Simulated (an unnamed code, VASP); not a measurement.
# BaIrS3: VASP beside the unnamed code

Wanted: the spread between two codes on one cell, functional and k mesh. The cell is generated by rule, not measured, and may not be a known phase. The cell is taken from a series of runs on this material, whose earlier steps may have relaxed, scaled, displaced or heated it; both programs get it as it stands.

Main program and level: unnamed code; plane waves, with VASP 6.6.1 beside it; PBE.

The structure was built from a prototype and need not be the compound's stable phase.

## Step 1: The starting structure

The structure is cubic, space group Pm-3m (No. 221). The conventional cell has a = 5.128 Å, b = 5.128 Å, c = 5.128 Å, α = 90.00°, β = 90.00°, γ = 90.00°. Nearest to Ba lie 12 S at 3.63 Å. Nearest to Ir lie 6 S at 2.56 Å. Nearest to S lie 2 Ir at 2.56 Å and 4 Ba at 3.63 Å. Farther neighbours and most contacts between anions are not listed.

Structure file:

```cif
data_structure
_symmetry_space_group_name_H-M 'P 1'
_symmetry_Int_Tables_number 1
_cell_length_a 5.1282
_cell_length_b 5.1282
_cell_length_c 5.1282
_cell_angle_alpha 90.000
_cell_angle_beta 90.000
_cell_angle_gamma 90.000
_cell_volume 134.86
loop_
_atom_site_label
_atom_site_type_symbol
_atom_site_fract_x
_atom_site_fract_y
_atom_site_fract_z
_atom_site_occupancy
Ba1 Ba 0.00000 0.00000 0.00000 1
Ir2 Ir 0.50000 0.50000 0.50000 1
S3 S 0.50000 0.50000 0.00000 1
S4 S 0.50000 0.00000 0.50000 1
S5 S 0.00000 0.50000 0.50000 1
```

## Step 2: VASP: relaxation of cell and atoms, PBE

The relaxed volume is the usual yardstick between codes: in a stiff, nearly cubic crystal its relative difference is about their pressure difference at one cell divided by the bulk modulus.

Lines of VASP's logs that name or quote its potential files are left out.

INCAR

```
SYSTEM = BaIrS3
PREC     = Accurate       ! precision mode
ENCUT    = 600            ! plane-wave cutoff, eV
EDIFF    = 1E-7           ! SCF threshold, eV
ISMEAR   = -1             ! smearing method
SIGMA    = 0.02           ! smearing width, eV
LREAL    = .FALSE.        ! projectors in reciprocal space
LASPH    = .TRUE.         ! aspherical terms in the spheres
NELM     = 80             ! most SCF steps
ALGO     = Normal         ! electronic algorithm
ISIF     = 3              ! what is computed and relaxed
LWAVE    = .FALSE.        ! write WAVECAR
LCHARG   = .FALSE.        ! write CHGCAR
GGA      = PE             ! functional
IBRION   = 2              ! ionic algorithm
NSW      = 100            ! ionic steps
EDIFFG   = -0.01          ! ionic threshold
```

POSCAR

```
BaIrS3
1.0
    5.1282000000      0.0000000000      0.0000000000
    0.0000000000      5.1282000000      0.0000000000
    0.0000000000      0.0000000000      5.1282000000
Ba Ir S
1 1 3
Direct
    0.0000000000      0.0000000000      0.0000000000
    0.5000000000      0.5000000000      0.5000000000
    0.5000000000      0.5000000000      0.0000000000
    0.5000000000      0.0000000000      0.5000000000
    0.0000000000      0.5000000000      0.5000000000
```

KPOINTS

```
Automatic mesh
0
G
  4 4 4
  0 0 0
```

PAW data sets: Ba_sv, Ir and S (PBE family, release 64).

Run with:

```sh
$ mpirun -np 1 vasp_std > vasp.out
```

Numbers of over 12 decimals in the logs are rounded to 6 here.

Log:

```text
[banner, memory and clock lines left out]
POSCAR found type information on POSCAR BaIrS
 POSCAR found :  3 types and       5 ions
 LDA part: xc-table for (Slater+PW92), standard interpolation
 POSCAR, INCAR and KPOINTS ok, starting setup
 FFT: planning ... GRIDC
 FFT: planning ... GRID_SOFT
 FFT: planning ... GRID
 WAVECAR not read
 entering main loop
N       E                     dE             d eps       ncg     rms          rms(c)
DAV:   1     0.295784390375E+03    0.29578E+03   -0.17121E+04   440   0.164E+03
DAV:   2     0.312941947579E+01   -0.29265E+03   -0.28538E+03   546   0.323E+02
DAV:   3    -0.266883308130E+02   -0.29818E+02   -0.29210E+02   636   0.973E+01
DAV:   4    -0.282169991446E+02   -0.15287E+01   -0.14700E+01   636   0.210E+01
DAV:   5    -0.283046600248E+02   -0.87661E-01   -0.87539E-01   620   0.409E+00    0.146E+01
DAV:   6    -0.284837634401E+02   -0.17910E+00   -0.23909E+01   582   0.409E+01    0.222E+01
DAV:   7    -0.254429521035E+02    0.30408E+01   -0.81103E+00   606   0.298E+01    0.467E+00
DAV:   8    -0.254970357308E+02   -0.54084E-01   -0.61632E-01   538   0.415E+00    0.216E+00
DAV:   9    -0.255033571104E+02   -0.63214E-02   -0.35551E-02   648   0.202E+00    0.103E+00
DAV:  10    -0.255120274257E+02   -0.86703E-02   -0.50355E-02   628   0.263E+00    0.980E-01
DAV:  11    -0.254984199002E+02    0.13608E-01   -0.17814E-02   614   0.169E+00    0.240E-01
DAV:  12    -0.254982876341E+02    0.13227E-03   -0.22928E-03   570   0.410E-01    0.453E-02
DAV:  13    -0.254983538869E+02   -0.66253E-04   -0.18276E-04   598   0.959E-02    0.567E-02
DAV:  14    -0.254983212271E+02    0.32660E-04   -0.36122E-05   682   0.644E-02    0.128E-02
DAV:  15    -0.254983204503E+02    0.77683E-06   -0.71624E-06   644   0.181E-02    0.576E-03
DAV:  16    -0.254983206724E+02   -0.22211E-06   -0.72454E-07   596   0.632E-03    0.302E-03
DAV:  17    -0.254983205002E+02    0.17223E-06   -0.11935E-07   396   0.200E-03    0.148E-03
DAV:  18    -0.254983204499E+02    0.50288E-07   -0.46830E-08   382   0.151E-03
   1 F= -.25498320E+02 E0= -.25490844E+02  d E =-.254983E+02
       N       E                     dE             d eps       ncg     rms          rms(c)
DAV:   1    -0.393439431819E+02   -0.13846E+02   -0.36500E+02   476   0.180E+02    0.350E+01
DAV:   2    -0.290056970132E+02    0.10338E+02   -0.35392E+01   504   0.529E+01    0.121E+01
DAV:   3    -0.271468685355E+02    0.18588E+01   -0.10881E+01   642   0.342E+01    0.623E+00
DAV:   4    -0.262193831669E+02    0.92749E+00   -0.31440E+00   646   0.174E+01    0.558E+00
DAV:   5    -0.262335597720E+02   -0.14177E-01   -0.17781E-01   680   0.370E+00    0.277E+00
DAV:   6    -0.262284195943E+02    0.51402E-02   -0.15197E-01   660   0.390E+00    0.101E+00
DAV:   7    -0.262220103125E+02    0.64093E-02   -0.34092E-02   638   0.199E+00    0.524E-01
DAV:   8    -0.262197636735E+02    0.22466E-02   -0.60142E-03   662   0.900E-01    0.260E-01
DAV:   9    -0.262199509424E+02   -0.18727E-03   -0.55675E-04   552   0.261E-01    0.761E-02
DAV:  10    -0.262199658722E+02   -0.14930E-04   -0.69125E-05   634   0.629E-02    0.260E-02
DAV:  11    -0.262199747893E+02   -0.89171E-05   -0.25390E-05   542   0.372E-02    0.742E-03
DAV:  12    -0.262199750090E+02   -0.21974E-06   -0.29389E-06   592   0.117E-02    0.318E-03
DAV:  13    -0.262199750985E+02   -0.89489E-07   -0.71939E-07   530   0.709E-03
   2 F= -.26219975E+02 E0= -.26214916E+02  d E =-.721655E+00
       N       E                     dE             d eps       ncg     rms          rms(c)
DAV:   1    -0.273944672877E+02   -0.11745E+01   -0.25225E+01   470   0.455E+01    0.694E+00
DAV:   2    -0.269777787077E+02    0.41669E+00   -0.50800E+00   598   0.262E+01    0.598E+00
DAV:   3    -0.264420785495E+02    0.53570E+00   -0.94218E-01   572   0.116E+01    0.255E+00
DAV:   4    -0.263742722738E+02    0.67806E-01   -0.34971E-01   582   0.392E+00    0.123E+00
DAV:   5    -0.263745374265E+02   -0.26515E-03   -0.10371E-02   658   0.676E-01    0.574E-01
DAV:   6    -0.263748784363E+02   -0.34101E-03   -0.31784E-03   704   0.343E-01    0.109E-01
DAV:   7    -0.263749223833E+02   -0.43947E-04   -0.41700E-04   574   0.172E-01    0.415E-02
DAV:   8    -0.263749258801E+02   -0.34968E-05   -0.10680E-04   664   0.106E-01    0.367E-02
DAV:   9    -0.263749175861E+02    0.82940E-05   -0.16417E-05   648   0.470E-02    0.133E-02
DAV:  10    -0.263749189173E+02   -0.13312E-05   -0.35546E-06   586   0.247E-02    0.164E-02
DAV:  11    -0.263749183797E+02    0.53752E-06   -0.55965E-06   574   0.230E-02    0.228E-03
DAV:  12    -0.263749186132E+02   -0.23351E-06   -0.44084E-07   500   0.508E-03    0.287E-03
DAV:  13    -0.263749186435E+02   -0.30261E-07   -0.44732E-08   280   0.151E-03
   3 F= -.26374919E+02 E0= -.26369373E+02  d E =-.876598E+00
[... lines that VASP prints between these steps are left out, but for these:]
 reached required accuracy - stopping structural energy minimisation
```

From OUTCAR (step 2):

```text
 ion  position               nearest neighbor table
   1  0.000  0.000  0.000-   3 3.63   4 3.63   5 3.63   4 3.63   5 3.63   3 3.63   5 3.63   5 3.63
                             3 3.63   4 3.63   4 3.63   3 3.63
   2  0.500  0.500  0.500-   3 2.56   4 2.56   5 2.56   3 2.56   4 2.56   5 2.56
   3  0.500  0.500  0.000-   2 2.56   2 2.56   1 3.63   1 3.63   1 3.63   1 3.63
   4  0.500  0.000  0.500-   2 2.56   2 2.56   1 3.63   1 3.63   1 3.63   1 3.63
   5  0.000  0.500  0.500-   2 2.56   2 2.56   1 3.63   1 3.63   1 3.63   1 3.63

----------------------------------------------------------------------------------------

  volume of cell :     134.8636

  direct lattice vectors                    reciprocal lattice vectors
     5.128200000  0.000000000  0.000000000     0.195000195  0.000000000  0.000000000
     0.000000000  5.128200000  0.000000000     0.000000000  0.195000195  0.000000000
     0.000000000  0.000000000  5.128200000     0.000000000  0.000000000  0.195000195

 Following reciprocal coordinates:
            Coordinates               Weight
  0.000000  0.000000  0.000000      1.000000
  0.250000  0.000000  0.000000      6.000000
  0.500000  0.000000  0.000000      3.000000
  0.250000  0.250000  0.000000     12.000000
  0.500000  0.250000  0.000000     12.000000
  0.500000  0.500000  0.000000      3.000000
  0.250000  0.250000  0.250000      8.000000
  0.500000  0.250000  0.250000     12.000000
  0.500000  0.500000  0.250000      6.000000
  0.500000  0.500000  0.500000      1.000000
   k-points           NKPTS =     10   k-points in BZ     NKDIM =     10   number of bands    NBANDS=     22
   number of dos      NEDOS =    301   number of ions     NIONS =      5
   total plane-waves  NPLWV =  74088
   dimension x,y,z NGX =    42 NGY =   42 NGZ =   42
[...]
21       3.9482      2.00000
     22       6.5494      0.00000

 k-point     2 :       0.2500    0.0000    0.0000
  band No.  band energies     occupation
      1     -22.5590      2.00000
      2      -9.1912      2.00000
      3      -7.9080      2.00000
      4      -7.7492      2.00000
      5      -7.7492      2.00000
      6      -7.6085      2.00000
      7      -7.2234      2.00000
      8      -0.6922      2.00000
      9       0.4749      2.00000
     10       0.4749      2.00000
     11       1.1878      2.00000
     12       1.1878      2.00000
     13       1.7857      2.00000
     14       2.3652      2.00000
     15       2.5422      2.00000
     16       3.3454      2.00000
     17       3.3736      2.00000
     18       3.3736      2.00000
     19       4.2173      1.99880
     20       4.2173      1.99880
     21       4.8142      0.00000
     22       7.7572      0.00000

 k-point     3 :       0.5000    0.0000    0.0000
  band No.  band energies     occupation
      1     -22.5552      2.00000
      2      -9.2687      2.00000
      3      -7.7333      2.00000
      4      -7.7333      2.00000
      5      -7.6851      2.00000
      6      -7.5892      2.00000
      7      -7.1238      2.00000
      8      -1.5542      2.00000
      9       0.5851      2.00000
     10       0.5851      2.00000
     11       0.6847      2.00000
     12       0.6847      2.00000
     13       1.8084      2.00000
     14       1.8378      2.00000
     15       2.1766      2.00000
     16       3.3572      2.00000
     17       3.3703      2.00000
     18       3.3703      2.00000
     19       4.6774      0.00000
     20       4.6774      0.00000
     21       5.0493      0.00000
     22       8.6324      0.00000

 k-point     4 :       0.2500    0.2500    0.0000
  band No.  band energies     occupation
      1     -22.5554      2.00000
      2      -9.0657      2.00000
      3      -8.2462      2.00000
      4      -7.7331      2.00000
      5      -7.6170      2.00000
      6      -7.3893      2.00000
      7      -7.1415      2.00000
      8      -0.9140      2.00000
      9      -0.4418      2.00000
     10       0.3497      2.00000
     11       0.4503      2.00000
     12       0.9276      2.00000
     13       1.5963      2.00000
     14       2.3292      2.00000
     15       2.7125      2.00000
     16       3.4045      2.00000
     17       3.6871      2.00000
     18       3.9033      2.00000
     19       4.0018      2.00000
     20       4.1467      1.99996
     21       6.6267      0.00000
     22       8.4377      0.00000

------------------------ aborting loop because EDIFF is reached ----------------------------------------

  FORCE on cell =-STRESS in cart. coord.  units (eV):
  Direction    XX          YY          ZZ          XY          YZ          ZX
  --------------------------------------------------------------------------------------
  augment   -21.23526   -21.23526   -21.23526     0.00000    -0.00000    -0.00000
  -------------------------------------------------------------------------------------
  Total       -0.0214494     -0.0214494     -0.0214494      0.0000000     -0.0000000      0.0000000
  in kB       -0.3073717     -0.3073717     -0.3073717      0.0000000     -0.0000000      0.0000000
  external PRESSURE =      -0.3073717 kB  Pullay stress =       0.0000000 kB

 VOLUME and BASIS-vectors are now :
 -----------------------------------------------------------------------------
  energy-cutoff  :      600.00
  volume of cell :      111.81
      direct lattice vectors                 reciprocal lattice vectors
     4.817487298 -0.000000000  0.000000000     0.207577091  0.000000000  0.000000000
    -0.000000000  4.817487298  0.000000000     0.000000000  0.207577091  0.000000000
    -0.000000000 -0.000000000  4.817487298    -0.000000000 -0.000000000  0.207577091

 POSITION                                       TOTAL-FORCE (eV/Angst)
 -----------------------------------------------------------------------------------
      0.00000      0.00000      0.00000        -0.000000      0.000000      0.000000
      2.40874      2.40874      2.40874         0.000000     -0.000000      0.000000
      2.40874      2.40874      0.00000        -0.000000      0.000000      0.000000
      2.40874     -0.00000      2.40874        -0.000000      0.000000      0.000000
     -0.00000      2.40874      2.40874         0.000000      0.000000      0.000000
 -----------------------------------------------------------------------------------
    total drift:                                0.000000     -0.000000      0.000000

  FREE ENERGIE OF THE ION-ELECTRON SYSTEM (eV)
  ---------------------------------------------------
  free  energy   TOTEN  =       -26.3749186435 eV

  energy  without entropy=      -26.3638272994  energy(sigma->0) =      -26.36937297

 reached required accuracy - stopping structural energy minimisation

[... 6 further parts left out ...]
```

This run has no spin polarisation, so a moment on Ir, if there is one, isn't seen. Its electron count is odd, so without a moment it is a metal by construction.

(Part 1 of 2 ends here.)

[Lines on the potential files, build, host, timing and source positions are cut from VASP's logs without a mark.]

[Logs are printed without paths, hosts, clocks, repeated set-up lines and the standing remarks that a program may print on its own settings, such as how far it seeks lower states.]

[Hosts, paths, dates, database ids (printed as entryN), source tags and the programs' standing remarks are cut or masked in the printed files.]

[VASP runs that did not converge can be left out without a line of their own.]
